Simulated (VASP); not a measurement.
# TiNbSbC with LDA: from relaxation to properties, part 2 of 4

Wanted: the relaxed cell of TiNbSbC and its properties. The cell is invented: it takes the structure of a Materials Project entry for HfNbCN (space group 160 there), with some of its atoms replaced by other elements, volume scaled by an estimate. It may not be a known or stable phase.

VASP 6.6.1; LDA; plane waves and PAW (Sb, Nb_sv, Ti_sv, C); invented cell.

Still holding for the runs below: The k-mesh is coarse for a metal.

So far: The starting structure; Rough relaxation of the start cell.

**2. Rough relaxation of the start cell (continued)**

The steps of the relaxation:

| step | energy less that of the first step (eV) | largest force (eV/Å) | pressure (GPa) | volume (Å³) |
| --- | --- | --- | --- | --- |
| 1 | 0.0000 | 7.3299 | 2.46 | 62.96 |
| 2 | -2.9118 | 3.2613 | -13.55 | 65.19 |
| 3 | -3.1653 | 1.8365 | -13.90 | 65.98 |
| 4 | -2.0373 | 9.4791 | 48.55 | 53.11 |
| 5 | -3.8030 | 2.5185 | 3.29 | 60.40 |
| 6 | -4.4210 | 0.6566 | 0.25 | 60.20 |
| 7 | -4.4540 | 0.2430 | 0.20 | 60.05 |
| 8 | -4.4547 | 0.2799 | 0.26 | 60.03 |
| 9 | -4.4589 | 0.0774 | -0.67 | 60.24 |
| 10 | -4.4590 | 0.0824 | -0.73 | 60.23 |
| 11 | -4.4589 | 0.1133 | 0.88 | 59.72 |
| 12 | -4.4599 | 0.0847 | 0.16 | 59.99 |
| 13 | -4.4603 | 0.0177 | 0.02 | 60.02 |

| cell as run | before | after | change |
| --- | --- | --- | --- |
| a (Å) | 6.159 | 6.877 | +11.7 % |
| b (Å) | 6.159 | 6.877 | +11.7 % |
| c (Å) | 6.159 | 6.877 | +11.7 % |
| α (°) | 33.37 | 27.21 | -18.5 % |
| β (°) | 33.37 | 27.21 | -18.5 % |
| γ (°) | 33.37 | 27.21 | -18.5 % |
| volume (Å³/atom) | 15.74 | 15.00 | -4.7 % |

The atoms that moved most (Å, as changes of fractional coordinates times the final cell):

| atom | dx | dy | dz | length |
| --- | --- | --- | --- | --- |
| Ti3 | 0.000 | 0.000 | -0.578 | 0.578 |
| Nb2 | 0.000 | 0.000 | 0.533 | 0.533 |
| C4 | 0.000 | 0.000 | 0.055 | 0.055 |
| Sb1 | 0.000 | 0.000 | -0.009 | 0.009 |

The relaxed structure:

```
Sb Nb Ti C
1.0
     1.61788    0.93408    6.61888
    -1.61788    0.93408    6.61888
     0.00000   -1.86817    6.61888
Sb Nb Ti C
1 1 1 1
Direct
  0.74879 0.74879 0.74879
  0.52986 0.52986 0.52986
  0.96914 0.96914 0.96914
  0.25222 0.25222 0.25222
```

This step gave:

```
electrons                       : 34
bands                           : 23
irreducible k-points            : 19
symmetry operations             : 6
free energy (TOTEN)             : -37.29 eV
energy at zero smearing         : -37.28 eV
Fermi energy                    : 11.01 eV
pressure                        : 0.01646 GPa
metallic                        : yes
SCF cycles over all ionic steps : 478
```

It ends with a largest force of 0.018 eV/Å and a pressure of 0.02 GPa.

**3. Relaxing cell and atoms (LDA)**

Properties are meant for the cell that this level of theory prefers, so cell and atoms are relaxed first (ISIF = 3) until forces and stress are small; EDIFFG sets the threshold.

Contents of INCAR:

```
SYSTEM = TiNbSbC
PREC = Accurate
ENCUT = 520
EDIFF = 1E-06
NELM = 100
ISMEAR = -1
SIGMA = 0.05
LREAL = .FALSE.
ALGO = Normal
GGA = CA
NBANDS = 23
LORBIT = 11
LWAVE = .FALSE.
LCHARG = .FALSE.
KPAR = 2
IBRION = 2
NSW = 60
ISIF = 3
EDIFFG = -0.01
```

Contents of POSCAR:

```
TiNbSbC
1.0
    1.6178798936      0.9340828814      6.6188828815
   -1.6178798936      0.9340828814      6.6188828815
    0.0000000000     -1.8681668088      6.6188829043
Sb Nb Ti C
1 1 1 1
Direct
    0.7487884071      0.7487884071      0.7487884071
    0.5298555171      0.5298555171      0.5298555167
    0.9691382598      0.9691382598      0.9691382603
    0.2522178159      0.2522178159      0.2522178159
```

Contents of KPOINTS:

```
Automatic mesh
0
Gamma
7 7 7
0 0 0
```

PAW data sets: Sb, Nb_sv, Ti_sv and C (LDA family, release 64).

Launch:

```bash
$ mpirun -np 2 vasp_std
```

Output:

```text
[... set-up lines as in an earlier step ...]
 entering main loop
       N       E                     dE             d eps       ncg     rms          rms(c)
DAV:   1     0.389305274802E+03    0.38931E+03   -0.16116E+04  2024   0.156E+03
DAV:   2    -0.122218258011E+00   -0.38943E+03   -0.37366E+03  2411   0.537E+02
DAV:   3    -0.407289524623E+02   -0.40607E+02   -0.39700E+02  3450   0.142E+02
DAV:   4    -0.436436928903E+02   -0.29147E+01   -0.28987E+01  2927   0.343E+01
DAV:   5    -0.438142816497E+02   -0.17059E+00   -0.17048E+00  3272   0.854E+00    0.188E+01
DAV:   6    -0.378757466977E+02    0.59385E+01   -0.48100E+01  3077   0.547E+01    0.835E+00
DAV:   7    -0.382421377565E+02   -0.36639E+00   -0.19694E+01  3024   0.334E+01    0.689E+00
DAV:   8    -0.372511275571E+02    0.99101E+00   -0.35253E+00  3272   0.191E+01    0.338E+00
DAV:   9    -0.372256287072E+02    0.25499E-01   -0.79373E-01  2868   0.718E+00    0.144E+00
DAV:  10    -0.372048404151E+02    0.20788E-01   -0.12719E-01  2991   0.299E+00    0.648E-01
DAV:  11    -0.372024720095E+02    0.23684E-02   -0.28385E-02  3344   0.121E+00    0.254E-01
DAV:  12    -0.372028605566E+02   -0.38855E-03   -0.25475E-03  2376   0.440E-01    0.923E-02
DAV:  13    -0.372027394992E+02    0.12106E-03   -0.55973E-04  3089   0.199E-01    0.332E-02
DAV:  14    -0.372027398059E+02   -0.30668E-06   -0.37332E-05  3118   0.452E-02    0.176E-02
DAV:  15    -0.372027392523E+02    0.55360E-06   -0.10181E-05  2926   0.280E-02    0.555E-03
DAV:  16    -0.372027390548E+02    0.19750E-06   -0.90518E-07  1650   0.821E-03
   1 F= -.37202739E+02 E0= -.37190910E+02  d E =-.372027E+02
 curvature:   0.00 expect dE= 0.000E+00 dE for cont linesearch  0.000E+00
 trial: gam= 0.00000 g(F)=  0.284E-02 g(S)=  0.116E-02 ort = 0.000E+00 (trialstep = 0.100E+01)
 search vector abs. value=  0.400E-02
 bond charge predicted
       N       E                     dE             d eps       ncg     rms          rms(c)
DAV:   1    -0.372091142985E+02   -0.63750E-02   -0.79353E-01  3036   0.110E+01    0.862E-01
DAV:   2    -0.372052823641E+02    0.38319E-02   -0.94427E-02  2164   0.302E+00    0.307E-01
DAV:   3    -0.372051369800E+02    0.14538E-03   -0.28997E-02  3587   0.143E+00    0.311E-01
DAV:   4    -0.372034057632E+02    0.17312E-02   -0.99967E-03  3416   0.769E-01    0.728E-02
DAV:   5    -0.372034738068E+02   -0.68044E-04   -0.10437E-03  3460   0.201E-01    0.513E-02
DAV:   6    -0.372035601174E+02   -0.86311E-04   -0.18168E-04  3585   0.747E-02    0.454E-02
DAV:   7    -0.372036314513E+02   -0.71334E-04   -0.84225E-05  3074   0.583E-02    0.130E-02
DAV:   8    -0.372036473881E+02   -0.15937E-04   -0.61494E-05  3633   0.436E-02    0.545E-03
DAV:   9    -0.372036476180E+02   -0.22991E-06   -0.24389E-06  2323   0.127E-02
   2 F= -.37203648E+02 E0= -.37191764E+02  d E =-.908563E-03
[... from here on, the cycles between the ionic steps are left out ...]
   3 F= -.37204027E+02 E0= -.37192131E+02  d E =-.128829E-02
   4 F= -.37205208E+02 E0= -.37193539E+02  d E =-.118071E-02
   5 F= -.37205223E+02 E0= -.37193592E+02  d E =-.119560E-02
   6 F= -.37205392E+02 E0= -.37193684E+02  d E =-.168762E-03
   7 F= -.37205411E+02 E0= -.37193661E+02  d E =-.188000E-03
   8 F= -.37205455E+02 E0= -.37193622E+02  d E =-.440441E-04
   9 F= -.37205468E+02 E0= -.37193660E+02  d E =-.565691E-04
  10 F= -.37205468E+02 E0= -.37193671E+02  d E =-.570637E-04
  11 F= -.37205451E+02 E0= -.37193676E+02  d E =-.398748E-04
  12 F= -.37205465E+02 E0= -.37193672E+02  d E =-.538601E-04
  13 F= -.37205467E+02 E0= -.37193666E+02  d E =-.560431E-04
  14 F= -.37205467E+02 E0= -.37193666E+02  d E =-.561447E-04
 curvature:  -0.01 expect dE=-0.286E-06 dE for cont linesearch -0.517E-07
 ZBRENT: accuracy reached
 trial: gam=-0.11537 g(F)=  0.204E-04 g(S)=  0.827E-05 ort = 0.469E-04 (trialstep = 0.675E+00)
 search vector abs. value=  0.235E-04
 bond charge predicted
       N       E                     dE             d eps       ncg     rms          rms(c)
DAV:   1    -0.372054716575E+02   -0.43024E-05   -0.14827E-03  2511   0.521E-01    0.212E-02
DAV:   2    -0.372054781096E+02   -0.64521E-05   -0.15768E-04  2238   0.116E-01    0.118E-02
DAV:   3    -0.372054774430E+02    0.66658E-06   -0.26602E-05  3142   0.464E-02    0.822E-03
DAV:   4    -0.372054763033E+02    0.11397E-05   -0.65568E-06  2473   0.211E-02    0.299E-03
DAV:   5    -0.372054763518E+02   -0.48449E-07   -0.12019E-06  1574   0.822E-03
  15 F= -.37205476E+02 E0= -.37193696E+02  d E =-.926326E-05
 trial-energy change:   -0.000009  1 .order   -0.000010   -0.000016   -0.000005
 step:   0.9599(harm=  0.9599)  dis= 0.00077  next Energy=   -37.205478 (dE=-0.112E-04)
 reached required accuracy - stopping structural energy minimisation
```

It took 20 min on 2 MPI ranks of Intel Xeon 6975P-C (Granite Rapids), shared host; peak memory 0.75 GiB; 39 min of CPU time.

From OUTCAR (step 3):

```text
  LATTYP: Found a trigonal (rhomboedric) cell.
 ALAT       =     6.8774745931
 COS(alpha) =     0.8893211694

The static configuration has the point symmetry C_3v.

 Found     44 irreducible k-points:

   k-points           NKPTS =     44   k-points in BZ     NKDIM =     44   number of bands    NBANDS=     23

   dimension x,y,z NGX =    54 NGY =   54 NGZ =   54
   dimension x,y,z NGXF=   108 NGYF=  108 NGZF=  108

   ENCUT  =  520.0 eV  38.22 Ry    6.18 a.u.  12.79 12.79 12.79*2*pi/ulx,y,z

   NELECT =      34.0000    total number of electrons

 E-fermi :  10.9907

 k-point     1 :       0.0000    0.0000    0.0000
  band No.  band energies     occupation
    ...
     12       7.1184      2.00000
     13       7.1184      2.00000
     14       7.6952      2.00000
     15      10.6491      1.99785
     16      10.6491      1.99785
     17      11.3917      0.00066
     18      12.1867      0.00000
     19      12.1867      0.00000
     20      13.3826      0.00000
     21      13.3826      0.00000
    ...

 k-point     2 :       0.1429    0.0000   -0.0000
  band No.  band energies     occupation
    ...
     13       7.2615      2.00000
     14       7.8562      2.00000
     15      10.1136      2.00000
     16      10.7499      1.98396
     17      10.8958      1.73950
     18      11.4863      0.00010
     19      12.1875      0.00000
     20      13.3139      0.00000
     21      13.5090      0.00000
     22      14.1139      0.00000
    ...

  Total       -0.0067068     -0.0067068      0.0098904      0.0000000     -0.0000000     -0.0000000
  in kB       -0.1792523     -0.1792523      0.2643395      0.0000000     -0.0000000     -0.0000000
  external PRESSURE =      -0.0313884 kB  Pullay stress =       0.0000000 kB

  energy-cutoff  :      520.00
  volume of cell :       59.95
      direct lattice vectors                 reciprocal lattice vectors
     1.612437025  0.930940441  6.655869559     0.310089630  0.179030362  0.050081119
    -1.612437025  0.930940441  6.655869559    -0.310089630  0.179030362  0.050081119
     0.000000000 -1.861881930  6.655869583     0.000000000 -0.358060724  0.050081091

 POSITION                                       TOTAL-FORCE (eV/Angst)
 -----------------------------------------------------------------------------------
      0.00000     -0.00000     14.95393        -0.000000      0.000000     -0.001026
      0.00000     -0.00000     10.56502        -0.000000      0.000000     -0.002333
      0.00000     -0.00000     19.35700        -0.000000      0.000000     -0.003032
      0.00000     -0.00000      5.04307         0.000000     -0.000000      0.006391
 -----------------------------------------------------------------------------------
    total drift:                                0.000000      0.000001     -0.000446

  FREE ENERGIE OF THE ION-ELECTRON SYSTEM (eV)
  ---------------------------------------------------
  free  energy   TOTEN  =       -37.2054763518 eV

  energy  without entropy=      -37.1819160570  energy(sigma->0) =      -37.19369620

 total charge
# of ion       s       p       d       tot
------------------------------------------
    1        1.160   1.328   0.064   2.551
    2        2.173   6.038   2.564  10.775
    3        2.193   6.185   2.063  10.440
    4        0.877   1.549   0.000   2.426
--------------------------------------------------
tot          6.402  15.099   4.691  26.192

[... 2 parts as in an earlier step ...]

[... 7 further parts left out ...]
```

CONTCAR:

```
TiNbSbC
   1.00000000000000
     1.6124370251884890    0.9309404409101124    6.6558695594096484
    -1.6124370251884890    0.9309404409101124    6.6558695594096484
     0.0000000000000000   -1.8618819295691145    6.6558695830811736
  Sb              Nb              Ti              C
     1     1     1     1
Direct
     0.7489092421291585    0.7489092421291585    0.7489092421291802
     0.5291078402208463    0.5291078402208463    0.5291078398207286
     0.9694202319883595    0.9694202319883595    0.9694202324884095
     0.2525626855616412    0.2525626855616412    0.2525626855616886
```

Relaxation path:

| step | energy less that of the first step (eV) | largest force (eV/Å) | pressure (GPa) | volume (Å³) |
| --- | --- | --- | --- | --- |
| 1 | 0.0000 | 0.2075 | 0.42 | 60.02 |
| 2 | -0.0009 | 0.0410 | -1.07 | 60.36 |
| 3 | -0.0013 | 0.0697 | -0.56 | 60.24 |
| 4 | -0.0025 | 0.0156 | -0.09 | 59.99 |
| 5 | -0.0025 | 0.0290 | -0.04 | 59.95 |
| 6 | -0.0027 | 0.0126 | 0.11 | 59.91 |
| 7 | -0.0027 | 0.0161 | 0.19 | 59.89 |
| 8 | -0.0027 | 0.0176 | -0.10 | 59.97 |
| 9 | -0.0027 | 0.0172 | -0.03 | 59.94 |
| 10 | -0.0027 | 0.0159 | -0.05 | 59.94 |
| 11 | -0.0027 | 0.0166 | 0.08 | 59.91 |
| 12 | -0.0027 | 0.0172 | 0.06 | 59.93 |
| 13 | -0.0027 | 0.0177 | 0.06 | 59.94 |
| 14 | -0.0027 | 0.0169 | 0.03 | 59.94 |
| 15 | -0.0027 | 0.0064 | 0.00 | 59.95 |

| conventional cell, symmetrised | before | after | change |
| --- | --- | --- | --- |
| a (Å) | 3.236 | 3.225 | -0.3 % |
| b (Å) | 3.236 | 3.225 | -0.3 % |
| c (Å) | 19.857 | 19.968 | +0.6 % |
| volume (Å³/atom) | 15.00 | 14.99 | -0.1 % |

The atoms that moved most (Å, as changes of fractional coordinates times the final cell):

| atom | dx | dy | dz | length |
| --- | --- | --- | --- | --- |
| Nb2 | 0.000 | 0.000 | -0.015 | 0.015 |
| C4 | 0.000 | 0.000 | 0.007 | 0.007 |
| Ti3 | 0.000 | 0.000 | 0.006 | 0.006 |

Final coordinates:

```xyz
4
Lattice="1.6124 0.9309 6.6559 -1.6124 0.9309 6.6559 0.0000 -1.8619 6.6559" Properties=species:S:1:pos:R:3 pbc="T T T"
Sb    0.0000    0.0000   14.9539
Nb    0.0000    0.0000   10.5650
Ti    0.0000    0.0000   19.3570
C     0.0000    0.0000    5.0431
```

Numbers from this step:

* irreducible k-points: 44
* free energy (TOTEN): -37.21 eV
* energy at zero smearing: -37.19 eV
* Fermi energy: 10.99 eV
* pressure: -0.003139 GPa
* SCF cycles over all ionic steps: 99

It ends with a largest force of 0.006 eV/Å and a pressure of 0.00 GPa.

(Part 2 of 4 ends here.)

[Lines on the potential files, build, host, timing and source positions are cut from VASP's logs without a mark.]

[Logs are printed without paths, hosts, clocks, repeated set-up lines and the standing remarks that a program may print on its own settings, such as how far it seeks lower states.]

[Hosts, paths, dates, database ids (printed as entryN), source tags and the programs' standing remarks are cut or masked in the printed files.]

[A measured line is paired with the nearest computed mode of its activity, which favours agreement.]

[In band tables of VASP the shares of atoms and orbitals are scaled to a sum of 1 inside the atoms' spheres.]
